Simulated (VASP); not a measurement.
# Bi2Pd (P1) in VASP: further runs

Runs on Bi2Pd. Level: PBE. Tasks: single point.

All numbers are computed with VASP 6.6.1; they aren't measurements. Logs are shortened: lines on timing, memory, paths and dates and some standing lists are left out, and cuts for length are marked.

### Step 1. The cell of the first run

The typed cell holds 6 atoms: a = 5.722 Å, b = 5.722 Å, c = 5.722 Å, α = 105.56°, β = 105.56°, γ = 117.61°.

### Step 2. Single point, PBE

Input file INCAR:

```
SYSTEM = Bi2Pd
PREC = Accurate ; ENCUT = 400
EDIFF = 1E-6 ; ISMEAR = 0
SIGMA = 0.1 ; LREAL = .FALSE.
LASPH = .TRUE. ; NELM = 120
ALGO = Normal ; ISIF = 2
LWAVE = .FALSE. ; LCHARG = .FALSE.
GGA = PE ; NBANDS = 49
GGA_COMPAT = .FALSE.
```

Input file KPOINTS:

```
Automatic mesh
0
G
  3 3 3
  0 0 0
```

Input file POSCAR:

```
Bi2Pd
1.0
   -3.4608170000      3.4608170000      2.9637630000
    3.4608170000     -3.4608170000      2.9637630000
    3.4608170000      3.4608170000     -2.9637630000
Pd Bi
2 4
Direct
    0.2486432319      0.2487086788     -0.0008262500
    0.7503450105      0.7501661510      0.0003109092
    0.6649083052      0.1648679968      0.8297442483
    0.1651640255      0.3341556249      0.5004182538
    0.3359760838      0.8347461719      0.1690031573
    0.8346625509      0.6668554984      0.5009714469
```

Potentials or basis: VASP PAW PBE potentials, release 64 (Pd, Bi_d).

Run with:

```console
$ cat potpaw_PBE.64/Pd/POTCAR potpaw_PBE.64/Bi_d/POTCAR > POTCAR
$ mpirun -np 1 vasp_std > vasp.out
```

OUTCAR:

```text
SYSTEM = Bi2Pd
   PREC = Accurate
   ENCUT = 400
   EDIFF = 1E-6
   ISMEAR = 0
   LREAL = .FALSE.
   LASPH = .TRUE.
   NELM = 120
   ISIF = 2
   GGA = PE

 ion  position               nearest neighbor table
   1  0.249  0.249  0.999-   2 2.96   6 2.97   2 2.97   4 2.97   3 2.98   5 2.98   5 2.98   3 2.98
                             4 2.98   6 2.99
   2  0.750  0.750  0.000-   1 2.96   1 2.97   5 2.97   6 2.97   4 2.98   6 2.98   4 2.98   3 2.98
                             3 2.98   5 2.98
   3  0.665  0.165  0.830-   1 2.98   2 2.98   2 2.98   1 2.98   5 3.23   5 3.39   5 3.40   6 3.64
                             4 3.65   4 3.66   6 3.67   4 3.74   6 3.74   4 3.75   6 3.75
   4  0.165  0.334  0.500-   1 2.97   2 2.98   2 2.98   1 2.98   6 3.25   6 3.39   6 3.40   5 3.65
                             3 3.65   5 3.66   3 3.66   5 3.74   3 3.74   3 3.75   5 3.75
   5  0.336  0.835  0.169-   2 2.97   1 2.98   1 2.98   2 2.98   3 3.23   3 3.39   3 3.40   6 3.64
                             4 3.65   6 3.65   4 3.66   4 3.74   6 3.75   4 3.75   6 3.76
   6  0.835  0.667  0.501-   1 2.97   2 2.97   2 2.98   1 2.99   4 3.25   4 3.39   4 3.40   3 3.64
                             5 3.64   5 3.65   3 3.67   3 3.74   3 3.75   5 3.75   5 3.76

  LATTYP: Found a body centered tetragonal cell.
 ALAT       =     6.9216340000
 C/A-ratio  =     0.8563766879

  Lattice vectors:

 A1 = (  -3.4608170000,   3.4608170000,   2.9637630000)
 A2 = (   3.4608170000,  -3.4608170000,   2.9637630000)
 A3 = (   3.4608170000,   3.4608170000,  -2.9637630000)

Analysis of symmetry for initial positions (statically):
=====================================================================
 Subroutine PRICEL returns:
 Original cell was already a primitive cell.

 Routine SETGRP: Setting up the symmetry group for a
 body centered tetragonal supercell.

 Subroutine GETGRP returns: Found  1 space group operations
 (whereof  1 operations were pure point group operations)
 out of a pool of 16 trial point group operations.

The static configuration has the point symmetry C_1 .

Analysis of symmetry for dynamics (positions and initial velocities):
=====================================================================
 Subroutine PRICEL returns:
 Original cell was already a primitive cell.

 Routine SETGRP: Setting up the symmetry group for a
 body centered tetragonal supercell.

 Subroutine GETGRP returns: Found  1 space group operations
 (whereof  1 operations were pure point group operations)
 out of a pool of 16 trial point group operations.
[... 101 lines left out ...]
   NSW    =      0    number of steps for IOM
   IBRION =     -1    ionic relax: 0-MD 1-quasi-New 2-CG
   NFREE  =      0    steps in history (QN), initial steepest desc. (CG)
   ISIF   =      2    stress and relaxation
   ISYM   =      2    0-nonsym 1-usesym 2-fastsym
   POTIM  = 0.5000    time-step for ionic-motion
   TEBEG  =    0.0;   TEEND  =   0.0 temperature during run
   PSTRESS=    0.0 pullay stress
   NELECT =      80.0000    total number of electrons
   NUPDOWN=      -1.0000    fix difference up-down
   EMIN   =  10.00;   EMAX   =-10.00  energy-range for DOS
   EFERMI =   0.00;   METHOD = LEGACY
   ISMEAR =     0;   SIGMA  =   0.10  broadening in eV -4-tet -1-fermi 0-gaus
   EFERMI_NEDOS =   21; number of points for ismear=-14 and -15
   IALGO  =     38    algorithm
   IMIX   =      4    mixing-type and parameters
     AMIX     =   0.40;   BMIX     =  1.00
     AMIX_MAG =   1.60;   BMIX_MAG =  1.00
  volume/ion in A,a.u.               =      23.67       159.70
  Fermi-wavevector in a.u.,A,eV,Ry     =   1.352128  2.555152 24.874866  1.828251
  Thomas-Fermi vector in A             =   2.479493
   LORBIT       =      0    0 simple, 1 ext, 2 COOP (PROOUT), +10 PAW based schemes
   GGA     = PE    functional components
   LHFCALC =     F    Hartree Fock is set to
   AEXX    =    0.0000 exact exchange contribution
   IVDW    =     0    specifies the selected vdW correction
   LEPSILON=     F    determine dielectric tensor
   LRPA    =     F    only Hartree local field effects (RPA)
 non-spin polarized calculation
 Gauss-broadening in eV      SIGMA  =   0.10
  energy-cutoff  :      400.00
  volume of cell :      141.99
 maximum number of plane-waves:      2589
 NGX is ok and might be reduce to    40
   NGX = 19   NGY = 19   NGZ = 19

 number of electron      80.0000002 magnetization

 Free energy of the ion-electron system (eV)
  ---------------------------------------------------
  ext. energy  EPLUGINS =         0.00000000
  ---------------------------------------------------
  free energy    TOTEN  =       -27.33133556 eV

  energy without entropy =      -27.32250400  energy(sigma->0) =      -27.32691978

 E-fermi :   9.5018     XC(G=0): -11.2725

 val. band max:        9.5013326831   @ k =   0.0000   0.0000   0.3333
 cond. band min:       9.5050380611   @ k =  -0.3333   0.3333   0.0000
 fundamental gap:      0.0037053780
 Fermi energy:         9.5018244138

 k-point     1 :       0.0000    0.0000    0.0000
  band No.  band energies     occupation
      1     -13.6200      2.00000
      2     -13.6037      2.00000
      3     -13.6003      2.00000
      4     -13.5897      2.00000
      5     -13.5885      2.00000
      6     -13.5830      2.00000
[... 717 lines left out ...]
     48      15.0312      0.00000
     49      15.0424      0.00000

------------------------ aborting loop because EDIFF is reached ----------------------------------------

  FORCE on cell =-STRESS in cart. coord.  units (eV):
  Direction    XX          YY          ZZ          XY          YZ          ZX
  --------------------------------------------------------------------------------------
  -------------------------------------------------------------------------------------
  Total        4.6866987      4.6847434      1.4063977      0.0263183     -0.0104998     -0.0054432
  in kB       52.8830968     52.8610347     15.8693084      0.2969665     -0.1184756     -0.0614192
  external PRESSURE =      40.5378133 kB  Pullay stress =       0.0000000 kB

 VOLUME and BASIS-vectors are now :
 -----------------------------------------------------------------------------
  energy-cutoff  :      400.00
  volume of cell :      141.99
      direct lattice vectors                 reciprocal lattice vectors
    -3.460817000  3.460817000  2.963763000     0.000000000  0.144474556  0.168704448
     3.460817000 -3.460817000  2.963763000     0.144474556  0.000000000  0.168704448
     3.460817000  3.460817000 -2.963763000     0.144474556  0.144474556  0.000000000

 POSITION                                       TOTAL-FORCE (eV/Angst)
 -----------------------------------------------------------------------------------
      3.45818      3.45773     -1.48728         0.017638      0.016755      0.026343
      0.00046      0.00169      4.44624        -0.009956      0.005221     -0.015032
      1.14105      4.60214      0.00009        -0.135883     -0.147898      0.006148
      2.31670      1.14701     -0.00326         0.172326     -0.192668      0.020461
      2.31104     -1.14126      2.96886         0.177829      0.140662     -0.016614
      1.15302      2.31452      2.96538        -0.221954      0.177928     -0.021306
 -----------------------------------------------------------------------------------
    total drift:                                0.000052      0.000624     -0.000062

  FREE ENERGIE OF THE ION-ELECTRON SYSTEM (eV)
  ---------------------------------------------------
  free  energy   TOTEN  =       -27.3313355573 eV

  energy  without entropy=      -27.3225039974  energy(sigma->0) =      -27.32691978
```

Wall time 1.8 min (1 thread of Intel Xeon 8481C, shared host); peak memory 0.25 GiB.

What came out:

| Property | Result |
| --- | --- |
| Free energy | -27.3313 eV |
| Pressure | 4.1 GPa |
| Largest force | 0.285 eV/Å |
| Band gap on the k mesh | zero (bands 40 and 41 overlap by 2.14 eV) |

Forces in eV/Å, atoms in the order of the input:
```
Pd   0.018  0.017  0.026
Pd  -0.010  0.005 -0.015
Bi  -0.136 -0.148  0.006
Bi   0.172 -0.193  0.020
Bi   0.178  0.141 -0.017
Bi  -0.222  0.178 -0.021
```

Caveat: the k points lie up to 0.47 Å⁻¹ apart, too coarse for converged energies and pressures of a metal; spin-orbit coupling is left out, which moves the levels of the heavy elements.

### Step 3. Single point, PBE

Input file INCAR:

```
SYSTEM = Bi2Pd
PREC = Accurate
ENCUT = 400
EDIFF = 1E-6
ISMEAR = 0
SIGMA = 0.1
LREAL = .FALSE.
LASPH = .TRUE.
NELM = 120
ALGO = Normal
ISIF = 2
LWAVE = .FALSE.
LCHARG = .TRUE.
GGA = PE
LELF = .TRUE.
LVHAR = .TRUE.
NBANDS = 49
GGA_COMPAT = .FALSE.
```

Input file KPOINTS:

```
regular mesh
0
G
  3 3 3
  0 0 0
```

Input file POSCAR:

```
Bi2Pd
1.0
   -3.4608170000      3.4608170000      2.9637630000
    3.4608170000     -3.4608170000      2.9637630000
    3.4608170000      3.4608170000     -2.9637630000
Pd Bi
2 4
Direct
    0.2474109012      0.2474727364     -0.0014924222
    0.7510504420      0.7508903642      0.0010168119
    0.6642507590      0.1640784009      0.8283922554
    0.1649003928      0.3338625194      0.5008106467
    0.3374866944      0.8350206582      0.1690985106
    0.8348353333      0.6681190637      0.5022127723
```

Potentials or basis: VASP PAW PBE potentials, release 64 (Pd, Bi_d).

Run with:

```console
$ cat potpaw_PBE.64/Pd/POTCAR potpaw_PBE.64/Bi_d/POTCAR > POTCAR
$ mpirun -np 1 vasp_std > vasp.out
```

OUTCAR:

```text
SYSTEM = Bi2Pd
   PREC = Accurate
   ENCUT = 400
   EDIFF = 1E-6
   ISMEAR = 0
   LREAL = .FALSE.
   LASPH = .TRUE.
   NELM = 120
   ISIF = 2
   GGA = PE

 ion  position               nearest neighbor table
   1  0.247  0.247  0.999-   2 2.95   6 2.95   4 2.97   3 2.97   2 2.98   5 2.98   5 2.98   4 2.98
                             3 2.99   6 3.00
   2  0.751  0.751  0.001-   1 2.95   5 2.96   6 2.97   4 2.97   1 2.98   6 2.98   3 2.98   4 2.98
                             3 2.98   5 2.99
   3  0.664  0.164  0.828-   1 2.97   2 2.98   2 2.98   1 2.99   5 3.23   5 3.39   5 3.41   6 3.63
                             4 3.65   4 3.67   6 3.68   4 3.73   6 3.74   6 3.74   4 3.74
   4  0.165  0.334  0.501-   1 2.97   2 2.97   2 2.98   1 2.98   6 3.25   6 3.38   6 3.40   5 3.64
                             3 3.65   5 3.67   3 3.67   5 3.73   3 3.73   3 3.74   5 3.76
   5  0.337  0.835  0.169-   2 2.96   1 2.98   1 2.98   2 2.99   3 3.23   3 3.39   3 3.41   6 3.64
                             4 3.64   6 3.65   4 3.67   4 3.73   6 3.75   4 3.76   6 3.77
   6  0.835  0.668  0.502-   1 2.95   2 2.97   2 2.98   1 3.00   4 3.25   4 3.38   4 3.40   3 3.63
                             5 3.64   5 3.65   3 3.68   3 3.74   3 3.74   5 3.75   5 3.77

  LATTYP: Found a body centered tetragonal cell.
 ALAT       =     6.9216340000
 C/A-ratio  =     0.8563766879
[... 187 lines left out ...]
  band No.  band energies     occupation
      1     -13.6204      2.00000
      2     -13.6039      2.00000
      3     -13.6007      2.00000
      4     -13.5907      2.00000
      5     -13.5881      2.00000
      6     -13.5832      2.00000
[... 717 lines left out ...]
     48      15.0255      0.00000
     49      15.0486      0.00000

------------------------ aborting loop because EDIFF is reached ----------------------------------------

  FORCE on cell =-STRESS in cart. coord.  units (eV):
  Direction    XX          YY          ZZ          XY          YZ          ZX
  --------------------------------------------------------------------------------------
  -------------------------------------------------------------------------------------
  Total        4.6911803      4.6858780      1.4042285      0.0550080     -0.0156941     -0.0129805
  in kB       52.9336657     52.8738365     15.8448322      0.6206910     -0.1770873     -0.1464670
  external PRESSURE =      40.5507781 kB  Pullay stress =       0.0000000 kB

 VOLUME and BASIS-vectors are now :
 -----------------------------------------------------------------------------
  energy-cutoff  :      400.00
  volume of cell :      141.99
      direct lattice vectors                 reciprocal lattice vectors
    -3.460817000  3.460817000  2.963763000     0.000000000  0.144474556  0.168704448
     3.460817000 -3.460817000  2.963763000     0.144474556  0.000000000  0.168704448
     3.460817000  3.460817000 -2.963763000     0.144474556  0.144474556  0.000000000

 POSITION                                       TOTAL-FORCE (eV/Angst)
 -----------------------------------------------------------------------------------
      3.45587      3.45544     -1.49262         0.033721      0.030952      0.058263
      0.00296      0.00407      4.44838        -0.023833      0.011729     -0.039028
      1.13591      4.59792     -0.00019        -0.093333     -0.123355      0.015497
      2.31796      1.14847     -0.00607         0.176664     -0.208913      0.039763
      2.30709     -1.13665      2.97387         0.181273      0.109557     -0.034762
      1.16109      2.31504      2.96596        -0.274492      0.180030     -0.039733
 -----------------------------------------------------------------------------------
    total drift:                                0.000110      0.001052     -0.000050

  FREE ENERGIE OF THE ION-ELECTRON SYSTEM (eV)
  ---------------------------------------------------
  free  energy   TOTEN  =       -27.3297341974 eV

  energy  without entropy=      -27.3208905829  energy(sigma->0) =      -27.32531239
```

OSZICAR:

```text
N       E                     dE             d eps       ncg     rms          rms(c)
DAV:   1     0.896479568922E+03    0.89648E+03   -0.34468E+04  1372   0.175E+03
DAV:   2     0.808448802153E+02   -0.81563E+03   -0.79087E+03  1372   0.524E+02
DAV:   3    -0.226206975048E+02   -0.10347E+03   -0.98748E+02  1568   0.197E+02
DAV:   4    -0.274304207648E+02   -0.48097E+01   -0.47565E+01  1552   0.443E+01
DAV:   5    -0.276659260186E+02   -0.23551E+00   -0.23543E+00  1792   0.904E+00    0.604E+00
DAV:   6    -0.274038326432E+02    0.26209E+00   -0.29232E-01  1573   0.367E+00    0.349E+00
DAV:   7    -0.273362706590E+02    0.67562E-01   -0.34979E-01  1511   0.355E+00    0.998E-01
DAV:   8    -0.273304238290E+02    0.58468E-02   -0.30058E-02  1590   0.119E+00    0.372E-01
DAV:   9    -0.273296900516E+02    0.73378E-03   -0.69106E-03  1592   0.749E-01    0.725E-02
DAV:  10    -0.273297419759E+02   -0.51924E-04   -0.45608E-04  1592   0.142E-01    0.392E-02
DAV:  11    -0.273297335468E+02    0.84291E-05   -0.74602E-05  1607   0.660E-02    0.986E-03
DAV:  12    -0.273297341974E+02   -0.65060E-06   -0.89402E-06  1352   0.254E-02
   1 F= -.27329734E+02 E0= -.27325312E+02  d E =-.884361E-02
```

Wall time 1.8 min (1 thread of Intel Xeon 8481C, shared host); peak memory 0.25 GiB.

Results:

```yaml
Free_energy: -27.3297 eV
Pressure: 4.1 GPa
Largest_force: 0.331 eV/Å
Band_gap_on_the_k_mesh: zero (bands 40 and 41 overlap by 2.14 eV)
```

Forces in eV/Å, atoms in the order of the input:
```
Pd   0.034  0.031  0.058
Pd  -0.024  0.012 -0.039
Bi  -0.093 -0.123  0.015
Bi   0.177 -0.209  0.040
Bi   0.181  0.110 -0.035
Bi  -0.274  0.180 -0.040
```

Levels at points of the mesh, in eV from the Fermi level:
```tsv
k point	band 36	band 37	band 38	band 39	band 40	band 41	band 42	band 43	band 44	band 45
(0.00, 0.00, 0.00)	-2.28	-2.18	-2.17	-1.79	-1.78	-1.28	-0.45	2.25	2.83	2.87
```

Caveat: the k points lie up to 0.47 Å⁻¹ apart, too coarse for converged energies and pressures of a metal; spin-orbit coupling is left out, which moves the levels of the heavy elements.

### Step 4. Single point, PBE

Input file INCAR:

```
SYSTEM = Bi2Pd
  ALGO = Normal
  EDIFF = 1E-6
  ENCUT = 400
  GGA = PE
  GGA_COMPAT = .False.
  ISIF = 2
  ISMEAR = 0
  LASPH = .True.
  LCHARG = .False.
  LREAL = .False.
  LWAVE = .False.
  NBANDS = 49
  NELM = 120
  PREC = Accurate
  SIGMA = 0.1
```

Input file KPOINTS:

```
k-points
0
Gamma
  3 3 3
  0 0 0
```

Input file POSCAR:

```
Bi2Pd
1.0
   -3.4608170000      3.4608170000      2.9637630000
    3.4608170000     -3.4608170000      2.9637630000
    3.4608170000      3.4608170000     -2.9637630000
Pd Bi
2 4
Direct
    0.2466916326      0.2466113048     -0.0021526709
    0.7515385525      0.7513773189      0.0017152019
    0.6636075672      0.1632161857      0.8271361936
    0.1647284573      0.3337417279      0.5012423367
    0.3387568141      0.8353899791      0.1692928288
    0.8349513825      0.6692478795      0.5031613922
```

Run with:

```console
$ cat potpaw_PBE.64/Pd/POTCAR potpaw_PBE.64/Bi_d/POTCAR > POTCAR
$ mpirun -np 1 vasp_std > vasp.out
```

It took 1.9 min on 1 thread of Intel Xeon 8481C, shared host; peak memory 0.26 GiB.

It converged, with:

```
Free energy            : -27.3276 eV
Pressure               : 4.0 GPa
Largest force          : 0.372 eV/Å
Band gap on the k mesh : zero (bands 40 and 41 overlap by 2.13 eV)
```

Forces in eV/Å, atoms in the order of the input:
```
Pd   0.051  0.042  0.074
Pd  -0.036  0.016 -0.049
Bi  -0.054 -0.099  0.026
Bi   0.177 -0.225  0.058
Bi   0.180  0.080 -0.051
Bi  -0.318  0.186 -0.058
```

Stress tensor (GPa, compression positive):
```
 5.29  0.09 -0.02
 0.09  5.28 -0.02
-0.02 -0.02  1.57
```

Levels at points of the mesh, in eV from the Fermi level:
| k point | band 36 | band 37 | band 38 | band 39 | band 40 | band 41 | band 42 | band 43 | band 44 | band 45 |
| --- | --- | --- | --- | --- | --- | --- | --- | --- | --- | --- |
| (0.00, 0.00, 0.00) | -2.28 | -2.18 | -2.17 | -1.80 | -1.77 | -1.28 | -0.46 | 2.26 | 2.83 | 2.88 |

Caveat: the k points lie up to 0.47 Å⁻¹ apart, too coarse for converged energies and pressures of a metal; spin-orbit coupling is left out, which moves the levels of the heavy elements.

### Step 5. Summary

```tsv
cell	gap on the mesh (eV)	pressure (GPa)	largest force (eV/Å)
as given, atomic positions A	none	4.1	0.29
as given, atomic positions B	none	4.1	0.33
as given, atomic positions C	none	4.0	0.37
```

Alike in all rows: task single point; level PBE; potentials or basis VASP PAW PBE potentials, release 64 (Pd, Bi_d); no spin polarisation; k mesh 3 × 3 × 3; cutoff (eV) 400; smearing gaussian 0.1 eV.

Caveats: all runs use coarse meshes; spin-orbit coupling is left out, which moves the levels of the heavy elements.

Total energies depend on the potentials used, so only differences within one code and one set of settings carry meaning.
